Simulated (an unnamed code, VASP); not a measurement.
# Te2Mo in two plane-wave programs, part 2 of 2

One calculation is typed for both programs; each brings its own data sets. How far apart do they land? The cell is taken from a series of runs on this material, whose earlier steps may have relaxed, scaled, displaced or heated it; both programs get it as it stands.

VASP 6.6.1 and the unnamed code.

So far: The starting structure; the unnamed code: zone-centre phonons, PBEsol.

## 3. VASP: zone-centre phonons, PBEsol

Level of this step: PBEsol, no spin polarisation; plane waves and PAW (Mo_sv, Te) (VASP).

The same cell, functional, mesh and smearing now go to VASP, with its own data sets.

Lines of VASP's logs that name or quote its potential files are left out.

The input, INCAR:

```
SYSTEM = Te2Mo
PREC = Accurate
ENCUT = 500
EDIFF = 1E-08
NELM = 120
ISMEAR = 1
SIGMA = 0.2
LREAL = .FALSE.
ALGO = Normal
GGA = PS
NBANDS = 19
LASPH = .TRUE.
LORBIT = 11
LWAVE = .FALSE.
LCHARG = .FALSE.
ISIF = 2
IBRION = 8
GGA_COMPAT = .FALSE.
NELMDL = -8
KPAR = 2
```

The input, POSCAR:

```
Te2Mo
1.0
    3.4981948836      0.0000000000      0.0000000000
   -1.7490974418      2.9701231731      0.0000000000
    0.0000000000      0.0000000000     30.4240000000
Mo Te
1 2
Direct
    0.0000000000      0.0000000000      0.3286878780
    0.3353858762      0.6707717525      0.3894589895
    0.6646141237      0.3292282475      0.2679167665
```

The input, KPOINTS:

```
Automatic mesh
0
Gamma
15 15 1
0 0 0
```

The projector-augmented-wave data sets are Mo_sv and Te (PBE family, release 64).

Command:

```sh
$ mpirun -np 2 vasp_std
```

Numbers of over 12 decimals in the logs are rounded to 6 here.

What it wrote:

```text
[banner, memory and clock lines left out]
running    2 mpi-ranks, on    1 nodes
 distrk:  each k-point on    1 cores,    2 groups
 distr:  one band on    1 cores,    1 groups

 POSCAR found type information on POSCAR MoTe
 POSCAR found :  2 types and       3 ions
|                                                                             |
|               ----> ADVICE to this user running VASP <----                  |
|                                                                             |
|     You enforced a specific xc type in the INCAR file but a different       |
|     [... a line on the potential file left out ...]
|     I HOPE YOU KNOW WHAT YOU ARE DOING!                                     |
|                                                                             |

 LDA part: xc-table for (Slater+PW92), standard interpolation
 POSCAR, INCAR and KPOINTS ok, starting setup
 FFT: planning ... GRIDC
 FFT: planning ... GRID_SOFT
 FFT: planning ... GRID
 WAVECAR not read
 entering main loop
       N       E                     dE             d eps       ncg     rms          rms(c)
DAV:   1     0.127513899086E+03    0.12751E+03   -0.12021E+04  3456   0.969E+02
DAV:   2    -0.896067083980E+01   -0.13647E+03   -0.13427E+03  3377   0.191E+02
DAV:   3    -0.196287381548E+02   -0.10668E+02   -0.10485E+02  3478   0.464E+01
DAV:   4    -0.198488237789E+02   -0.22009E+00   -0.21950E+00  3566   0.689E+00
DAV:   5    -0.198512573029E+02   -0.24335E-02   -0.24330E-02  3420   0.807E-01
DAV:   6    -0.198513146046E+02   -0.57302E-04   -0.57301E-04  3644   0.101E-01
DAV:   7    -0.198513153557E+02   -0.75113E-06   -0.75096E-06  3404   0.118E-02
DAV:   8    -0.198513153782E+02   -0.22464E-07   -0.22033E-07  3661   0.153E-03    0.161E+01
DAV:   9    -0.193878771546E+02    0.46344E+00   -0.45164E+00  2522   0.121E+01    0.612E+00
DAV:  10    -0.194302747745E+02   -0.42398E-01   -0.55064E+00  2605   0.105E+01    0.464E+00
DAV:  11    -0.191009475883E+02    0.32933E+00   -0.17927E+00  2543   0.647E+00    0.147E+00
DAV:  12    -0.191055992542E+02   -0.46517E-02   -0.10924E-01  2926   0.176E+00    0.902E-01
DAV:  13    -0.190980164854E+02    0.75828E-02   -0.45406E-02  2668   0.122E+00    0.185E-01
DAV:  14    -0.190979879679E+02    0.28518E-04   -0.13206E-03  3030   0.215E-01    0.120E-01
[...]
DAV:  24    -0.190986919731E+02   -0.53566E-05   -0.13413E-07  2839   0.114E-03    0.124E-03
DAV:  25    -0.190986946512E+02   -0.26781E-05   -0.38881E-08  2569   0.463E-04    0.965E-04
DAV:  26    -0.190986963254E+02   -0.16742E-05   -0.16077E-08  2256   0.313E-04    0.387E-04
DAV:  27    -0.190986971727E+02   -0.84730E-06   -0.10406E-08  2502   0.441E-04    0.368E-04
DAV:  28    -0.190986973412E+02   -0.16855E-06    0.17277E-09  2137   0.102E-04    0.250E-04
DAV:  29    -0.190986974115E+02   -0.70321E-07    0.22920E-09  1915   0.940E-05    0.332E-05
DAV:  30    -0.190986974281E+02   -0.16541E-07    0.26456E-09  1804   0.501E-05    0.207E-05
DAV:  31    -0.190986974352E+02   -0.71213E-08    0.27340E-09  1703   0.226E-05
   1 F= -.19098697E+02 E0= -.19099769E+02  d E =0.321323E-02
 Linear response reoptimize wavefunctions to high precision
DAV:   1    -0.190986974369E+02   -0.17308E-08    0.27760E-09  1908   0.969E-06
DAV:   2    -0.190986974369E+02    0.54570E-11    0.27712E-09  1536   0.383E-06
DAV:   3    -0.190986974370E+02   -0.34561E-10    0.27830E-09  1486   0.197E-06
 Linear response DOF=           6
 Linear response progress:
  Degree of freedom:   1/  6
       N       E                     dE             d eps       ncg     rms          rms(c)
RMM:   1    -0.781964639052E+00   -0.78196E+00    0.41476E+00  2603   0.212E+01
RMM:   2    -0.579627960818E+00    0.20234E+00   -0.30894E-01  3679   0.381E+00    0.111E-01
RMM:   3    -0.580400171933E+00   -0.77221E-03   -0.55788E-03  4800   0.508E-01    0.577E-02
RMM:   4    -0.579814670711E+00    0.58550E-03   -0.43578E-04  5369   0.131E-01    0.231E-02
RMM:   5    -0.579637746834E+00    0.17692E-03   -0.77617E-05  5459   0.446E-02    0.462E-03
[...]
RMM:  14    -0.579707927317E+00   -0.21235E-06   -0.78844E-08  5544   0.112E-04    0.244E-06
RMM:  15    -0.579707977950E+00   -0.50632E-07   -0.61718E-10  5933   0.662E-05    0.141E-06
RMM:  16    -0.579708013903E+00   -0.35953E-07   -0.32282E-08  5713   0.404E-05    0.137E-06
RMM:  17    -0.579708060640E+00   -0.46737E-07    0.87446E-09  5434   0.270E-05    0.670E-07
RMM:  18    -0.579708064196E+00   -0.35567E-08   -0.63407E-09  4845   0.165E-05    0.770E-07
 first order change of Fermi-energy   0.63329E-03
 force on displaced ion       1 direction 1 :  -7.860   0.000   0.000
 Linear response progress:
  Degree of freedom:   2/  6
       N       E                     dE             d eps       ncg     rms          rms(c)
RMM:   1    -0.778616260399E+00   -0.77862E+00    0.41966E+00  2580   0.212E+01
RMM:   2    -0.576825315031E+00    0.20179E+00   -0.31057E-01  3671   0.385E+00    0.114E-01
RMM:   3    -0.577542547128E+00   -0.71723E-03   -0.57000E-03  4800   0.521E-01    0.580E-02
RMM:   4    -0.576926136455E+00    0.61641E-03   -0.47125E-04  5432   0.137E-01    0.239E-02
RMM:   5    -0.576748609154E+00    0.17753E-03   -0.76475E-05  5483   0.456E-02    0.547E-03
RMM:   6    -0.576777809249E+00   -0.29200E-04   -0.15346E-05  5298   0.165E-02    0.366E-03
[...]
RMM:   7    -0.723094550908E+00   -0.26214E-04   -0.25730E-06  4880   0.810E-03    0.390E-03
RMM:   8    -0.723098203979E+00   -0.36531E-05    0.12689E-06  5508   0.317E-03    0.331E-03
RMM:   9    -0.723098354188E+00   -0.15021E-06    0.58304E-07  5834   0.138E-03    0.340E-03
RMM:  10    -0.723091954105E+00    0.64001E-05   -0.43299E-07  5436   0.138E-03    0.476E-03
RMM:  11    -0.723119207883E+00   -0.27254E-04   -0.19637E-07  5540   0.372E-03    0.364E-03
RMM:  12    -0.723113769452E+00    0.54384E-05   -0.96647E-07  4495   0.109E-03    0.249E-03
RMM:  13    -0.723106100481E+00    0.76690E-05   -0.14515E-07  4996   0.107E-03    0.851E-04
RMM:  14    -0.723104492383E+00    0.16081E-05   -0.17210E-07  5830   0.430E-04    0.372E-04
RMM:  15    -0.723103643059E+00    0.84932E-06   -0.13046E-07  5840   0.237E-04    0.708E-05
RMM:  16    -0.723102170027E+00    0.14730E-05   -0.10762E-07  5599   0.332E-04    0.354E-04
RMM:  17    -0.723103424304E+00   -0.12543E-05   -0.16920E-07  4716   0.228E-04    0.426E-05
RMM:  18    -0.723103748665E+00   -0.32436E-06   -0.67127E-08  5125   0.102E-04    0.209E-05
RMM:  19    -0.723103683768E+00    0.64897E-07   -0.17445E-08  4753   0.416E-05    0.222E-05
RMM:  20    -0.723103695194E+00   -0.11425E-07   -0.30978E-08  5464   0.170E-05    0.186E-05
RMM:  21    -0.723103639098E+00    0.56096E-07   -0.20909E-08  4796   0.144E-05    0.244E-06
RMM:  22    -0.723103595642E+00    0.43456E-07   -0.85183E-09  5608   0.102E-05    0.832E-06
RMM:  23    -0.723103627596E+00   -0.31955E-07    0.14023E-08  4639   0.749E-06    0.145E-06
RMM:  24    -0.723103635899E+00   -0.83023E-08    0.77139E-10  4662   0.410E-06    0.292E-07
 first order change of Fermi-energy   0.95338E-03
 force on displaced ion       1 direction 3 :   0.000  -0.222 -16.295
 Linear response progress:
  Degree of freedom:   4/  6
       N       E                     dE             d eps       ncg     rms          rms(c)
RMM:   1    -0.399927502906E-01   -0.39993E-01   -0.12210E-02 10636   0.925E-01
RMM:   2    -0.365471016059E-01    0.34456E-02   -0.40374E-03  7313   0.302E-01    0.696E-02
RMM:   3    -0.366079263453E-01   -0.60825E-04   -0.28298E-04  7349   0.754E-02    0.398E-02
RMM:   4    -0.366147984889E-01   -0.68721E-05   -0.21613E-05  7608   0.237E-02    0.246E-02
RMM:   5    -0.366258855131E-01   -0.11087E-04   -0.80597E-06  7173   0.160E-02    0.271E-03
RMM:   6    -0.366198394411E-01    0.60461E-05   -0.50993E-07  7775   0.418E-03    0.912E-04
RMM:   7    -0.366171545012E-01    0.26849E-05    0.61453E-08  7291   0.123E-03    0.660E-04
RMM:   8    -0.366164832212E-01    0.67128E-06   -0.13398E-08  7278   0.568E-04    0.487E-04
RMM:   9    -0.366162185645E-01    0.26466E-06   -0.49179E-09  7603   0.242E-04    0.762E-05
RMM:  10    -0.366161913099E-01    0.27255E-07   -0.23262E-09  8266   0.709E-05    0.355E-05
RMM:  11    -0.366161810180E-01    0.10292E-07   -0.23593E-09  7799   0.182E-05    0.741E-06
RMM:  12    -0.366161716632E-01    0.93547E-08   -0.88219E-10  7770   0.845E-06    0.357E-06
 first order change of Fermi-energy  -0.31375E-03
 force on displaced ion       2 direction 1 :  -4.909   0.003   0.002
 Linear response progress:
  Degree of freedom:   5/  6
       N       E                     dE             d eps       ncg     rms          rms(c)
RMM:   1    -0.395072380982E-01   -0.39507E-01   -0.14363E-02  6027   0.917E-01
RMM:   2    -0.359900290348E-01    0.35172E-02   -0.40530E-03  4137   0.300E-01    0.693E-02
RMM:   3    -0.360471916506E-01   -0.57163E-04   -0.27896E-04  4124   0.739E-02    0.394E-02
RMM:   4    -0.360530163742E-01   -0.58247E-05   -0.20877E-05  4278   0.235E-02    0.245E-02
RMM:   5    -0.360625524915E-01   -0.95361E-05   -0.59704E-06  3899   0.175E-02    0.784E-03
RMM:   6    -0.360606555007E-01    0.18970E-05   -0.28889E-06  3900   0.901E-03    0.187E-03
RMM:   7    -0.360550985526E-01    0.55569E-05   -0.36082E-07  4449   0.291E-03    0.645E-04
RMM:   8    -0.360535207890E-01    0.15778E-05   -0.56236E-08  4443   0.594E-04    0.475E-04
RMM:   9    -0.360532636611E-01    0.25713E-06    0.19168E-08  4274   0.221E-04    0.128E-04
RMM:  10    -0.360531597683E-01    0.10389E-06   -0.13264E-10  4599   0.774E-05    0.229E-05
RMM:  11    -0.360531455144E-01    0.14254E-07    0.46403E-09  4357   0.202E-05    0.763E-06
RMM:  12    -0.360531500987E-01   -0.45843E-08    0.70335E-10  4275   0.105E-05    0.332E-06
 first order change of Fermi-energy  -0.26652E-01
 force on displaced ion       2 direction 2 :   0.000  -5.074  -0.115
 Linear response progress:
  Degree of freedom:   6/  6
       N       E                     dE             d eps       ncg     rms          rms(c)
RMM:   1    -0.927624304384E-01   -0.92762E-01    0.20165E-02  5987   0.111E+00
RMM:   2    -0.879936397727E-01    0.47688E-02   -0.63511E-03  4188   0.365E-01    0.190E-01
RMM:   3    -0.879456071438E-01    0.48033E-04   -0.10303E-03  3811   0.174E-01    0.176E-01
RMM:   4    -0.878813740463E-01    0.64233E-04   -0.21081E-04  3807   0.835E-02    0.110E-01
RMM:   5    -0.879303316194E-01   -0.48958E-04   -0.11490E-04  3814   0.611E-02    0.932E-02
RMM:   6    -0.879097902715E-01    0.20541E-04   -0.89700E-05  3794   0.572E-02    0.871E-03
RMM:   7    -0.879112515884E-01   -0.14613E-05   -0.84271E-06  4354   0.151E-02    0.831E-03
RMM:   8    -0.879099275526E-01    0.13240E-05   -0.60303E-07  4137   0.383E-03    0.391E-03
RMM:   9    -0.879107323113E-01   -0.80476E-06   -0.13025E-07  4438   0.123E-03    0.260E-03
RMM:  10    -0.879134785538E-01   -0.27462E-05   -0.12962E-07  3924   0.141E-03    0.105E-03
RMM:  11    -0.879132722652E-01    0.20629E-06   -0.55311E-08  3953   0.413E-04    0.125E-04
RMM:  12    -0.879146938033E-01   -0.14215E-05   -0.69072E-08  4128   0.310E-04    0.148E-04
RMM:  13    -0.879161918725E-01   -0.14981E-05   -0.86007E-08  4385   0.276E-04    0.237E-04
RMM:  14    -0.879166876425E-01   -0.49577E-06   -0.10128E-07  4316   0.196E-04    0.909E-05
RMM:  15    -0.879167690300E-01   -0.81388E-07   -0.77853E-08  4482   0.873E-05    0.218E-05
RMM:  16    -0.879167965188E-01   -0.27489E-07   -0.66237E-08  4560   0.825E-05    0.107E-04
RMM:  17    -0.879168092139E-01   -0.12695E-07   -0.93290E-08  4444   0.498E-05    0.125E-05
RMM:  18    -0.879168248836E-01   -0.15670E-07   -0.65731E-08  4494   0.261E-05    0.123E-05
RMM:  19    -0.879168223234E-01    0.25602E-08   -0.66087E-08  4461   0.180E-05    0.969E-06
 first order change of Fermi-energy  -0.19025E+00
 force on displaced ion       2 direction 3 :   0.000  -0.118 -10.225
 Linear response finished
```

OUTCAR, selected parts (step 3):

```text
ion  position               nearest neighbor table
   1  0.000  0.000  0.329-   3 2.72   2 2.72   3 2.73   2 2.73   3 2.73   2 2.73
   2  0.335  0.671  0.389-   1 2.72   1 2.73   1 2.73
   3  0.665  0.329  0.268-   1 2.72   1 2.73   1 2.73

  LATTYP: Found a base centered orthorhombic cell.
 ALAT       =     3.4981948836
 B/A-ratio  =     1.6980890270
 C/A-ratio  =     8.6970569143

 Subroutine GETGRP returns: Found  4 space group operations
 (whereof  2 operations were pure point group operations)

The static configuration has the point symmetry C_1h.
 The point group associated with its full space group is C_2h.

 Found     64 irreducible k-points:

   k-points           NKPTS =     64   k-points in BZ     NKDIM =     64   number of bands    NBANDS=     19

   dimension x,y,z NGX =    28 NGY =   28 NGZ =  224
   dimension x,y,z NGXF=    56 NGYF=   56 NGZF=  448

   ENCUT  =  500.0 eV  36.75 Ry    6.06 a.u.   6.38  6.28 55.47*2*pi/ulx,y,z

   NELECT =      26.0000    total number of electrons

 k-points in reciprocal lattice and weights: Automatic mesh
   0.00000000  0.00000000  0.00000000       0.004
   0.06666667 -0.00000000  0.00000000       0.018
   0.13333333  0.00000000  0.00000000       0.018
   0.20000000  0.00000000  0.00000000       0.018
   0.26666667  0.00000000  0.00000000       0.018
   0.33333333 -0.00000000  0.00000000       0.018
   0.40000000  0.00000000  0.00000000       0.018
   0.46666667 -0.00000000  0.00000000       0.018
   0.00000000  0.06666667  0.00000000       0.009
[...]
0.00000000  0.46666667  0.00000000       0.009
   0.06666667  0.46666667  0.00000000       0.009

 average (electrostatic) potential at core
       1 -83.0414       2 -95.8195       3 -95.8195

  Total       -1.1255041      0.0563139      0.0916771      0.0000000      0.0007365      0.0000000
  in kB       -5.7045696      0.2854248      0.4646614      0.0000000      0.0037327      0.0000000
  external PRESSURE =      -1.6514945 kB  Pullay stress =       0.0000000 kB

  energy-cutoff  :      500.00
  volume of cell :      316.11
      direct lattice vectors                 reciprocal lattice vectors
     3.498194884  0.000000000  0.000000000     0.285861718  0.168343187  0.000000000
    -1.749097442  2.970123173  0.000000000     0.000000000  0.336686374  0.000000000
     0.000000000  0.000000000 30.424000000     0.000000000  0.000000000  0.032868788

 POSITION                                       TOTAL-FORCE (eV/Angst)
 -----------------------------------------------------------------------------------
      0.00000      0.00000     10.00000         0.000000      0.000000      0.000000
     -0.00000      1.99227     11.84890         0.000000      0.000212      0.027046
      1.74910      0.97785      8.15110         0.000000     -0.000212     -0.027046
 -----------------------------------------------------------------------------------
    total drift:                                0.000000     -0.000001      0.000035

 Eigenvectors and eigenvalues of the dynamical matrix
 ----------------------------------------------------

   1 f  =    7.558631 THz    47.492278 2PiTHz  252.128786 cm-1    31.259971 meV
             X         Y         Z           dx          dy          dz
      0.000000  0.000000 10.000000    -0.000000   -0.023521   -0.852208
     -0.000000  1.992275 11.848900     0.000000    0.010006    0.369451
      1.749097  0.977848  8.151100     0.000000    0.010006    0.369451

   2 f  =    5.398151 THz    33.917582 2PiTHz  180.062930 cm-1    22.324948 meV
             X         Y         Z           dx          dy          dz
      0.000000  0.000000 10.000000    -0.000000   -0.852391    0.023354
     -0.000000  1.992275 11.848900     0.000000    0.369240   -0.010199
      1.749097  0.977848  8.151100     0.000000    0.369240   -0.010199

   3 f  =    5.247934 THz    32.973744 2PiTHz  175.052246 cm-1    21.703703 meV
             X         Y         Z           dx          dy          dz
      0.000000  0.000000 10.000000     0.852678   -0.000000    0.000000
     -0.000000  1.992275 11.848900    -0.369419    0.000000   -0.000000
      1.749097  0.977848  8.151100    -0.369419    0.000000    0.000000

   4 f  =    4.855226 THz    30.506284 2PiTHz  161.952904 cm-1    20.079592 meV
             X         Y         Z           dx          dy          dz
      0.000000  0.000000 10.000000     0.000000   -0.000000    0.000000
     -0.000000  1.992275 11.848900    -0.000000    0.014298    0.706962
      1.749097  0.977848  8.151100     0.000000   -0.014298   -0.706962

   5 f  =    3.387281 THz    21.282917 2PiTHz  112.987545 cm-1    14.008664 meV
             X         Y         Z           dx          dy          dz
      0.000000  0.000000 10.000000    -0.000000    0.000000   -0.000000
     -0.000000  1.992275 11.848900     0.000000    0.706962   -0.014298
      1.749097  0.977848  8.151100    -0.000000   -0.706962    0.014298

   6 f  =    3.359653 THz    21.109320 2PiTHz  112.065949 cm-1    13.894401 meV
             X         Y         Z           dx          dy          dz
      0.000000  0.000000 10.000000     0.000000    0.000000    0.000000
     -0.000000  1.992275 11.848900    -0.707107    0.000000   -0.000000
      1.749097  0.977848  8.151100     0.707107   -0.000000    0.000000

   7 f/i=    0.000111 THz     0.000697 2PiTHz    0.003702 cm-1     0.000459 meV
             X         Y         Z           dx          dy          dz
      0.000000  0.000000 10.000000     0.000000   -0.101061    0.512858
     -0.000000  1.992275 11.848900     0.000000   -0.116531    0.591441
      1.749097  0.977848  8.151100     0.000000   -0.116531    0.591441

   8 f/i=    0.001672 THz     0.010509 2PiTHz    0.055788 cm-1     0.006917 meV
             X         Y         Z           dx          dy          dz
      0.000000  0.000000 10.000000     0.522437    0.000000   -0.000000
     -0.000000  1.992275 11.848900     0.602934    0.000000   -0.000000
      1.749097  0.977848  8.151100     0.602934    0.000000   -0.000000

   9 f/i=    0.002760 THz     0.017340 2PiTHz    0.092057 cm-1     0.011414 meV
             X         Y         Z           dx          dy          dz
      0.000000  0.000000 10.000000    -0.000000    0.512507    0.100860
     -0.000000  1.992275 11.848900    -0.000000    0.591593    0.116618
      1.749097  0.977848  8.151100    -0.000000    0.591593    0.116618

 ELASTIC MODULI CONTR FROM IONIC RELAXATION (kBar)
 Direction    XX          YY          ZZ          XY          YZ          ZX
 --------------------------------------------------------------------------------
 XX        -104.0343    -58.4471   -187.1997     -0.0000     64.4996      0.0000
 YY         -58.4471   -101.2242   -183.2578      0.0000    -69.7125     -0.0000
 ZZ        -187.1997   -183.2578   -426.0109     -0.0000     -4.9146      0.0000
 XY          -0.0000      0.0000     -0.0000    -21.5752      0.0000     59.7553
 YZ          64.4996    -69.7125     -4.9146      0.0000   -204.1273     -0.0000
 ZX           0.0000     -0.0000      0.0000     59.7553     -0.0000   -165.5002
 --------------------------------------------------------------------------------
```

## 4. Comparison

Known differences besides the potentials themselves: the unnamed code cuts the interaction across the vacuum, VASP repeats the sheet without a dipole correction; the data sets hold 46 valence electrons in the unnamed code (on its PAW soft_1 files) and 26 in VASP; the cutoff is 420 eV in the unnamed code and 500 eV in VASP; the unnamed code makes its cores anew for this functional, VASP keeps those of its PBE data sets. Total energies have different zeros and are not compared.

Both answers:

| quantity | unnamed code | VASP | difference |
| --- | --- | --- | --- |
| optical mode 1 (cm⁻¹) | 112.0 | 112.1 | -0.06 % |
| optical mode 2 (cm⁻¹) | 113.0 | 113.0 | -0.02 % |
| optical mode 3 (cm⁻¹) | 161.5 | 162.0 | -0.29 % |
| optical mode 4 (cm⁻¹) | 174.9 | 175.1 | -0.08 % |
| optical mode 5 (cm⁻¹) | 179.9 | 180.1 | -0.07 % |
| optical mode 6 (cm⁻¹) | 250.2 | 252.1 | -0.75 % |

Modes are paired by rising frequency, not by their patterns, so a pair may set unlike modes beside each other; they are those without the splitting of longitudinal modes. Where the cell holds vacuum, a pressure given here is an average over it and none of the material.

## 5. Results

```yaml
r_m_s_difference_of_the_optical_zone_centre_modes_each_program_s_sorted_by_frequency_zone_centre_phonons_pbesol: 0.80 cm⁻¹
difference_in_optical_mode_6_zone_centre_phonons_pbesol: -0.7 %
```

What this shows: The r.m.s. difference of the optical zone-centre modes, each program's sorted by frequency is 0.80 cm⁻¹ (zone-centre phonons, PBEsol). The data sets hold unlike numbers of valence electrons (46 in the unnamed code and 26 in VASP), so part of the differences may come from the potentials. Among the rows given in per cent, the largest difference of the zone-centre phonons, PBEsol pair is in optical mode 6, -0.7 %. Such differences can come from data sets, numerical settings and the points named under the comparisons, not from the functional's error against experiment.

[Lines on the potential files, build, host, timing and source positions are cut from VASP's logs without a mark.]

[Logs are printed without paths, hosts, clocks, repeated set-up lines and the standing remarks that a program may print on its own settings, such as how far it seeks lower states.]

[Hosts, paths, dates, database ids (printed as entryN), source tags and the programs' standing remarks are cut or masked in the printed files.]

[VASP runs that did not converge can be left out without a line of their own.]
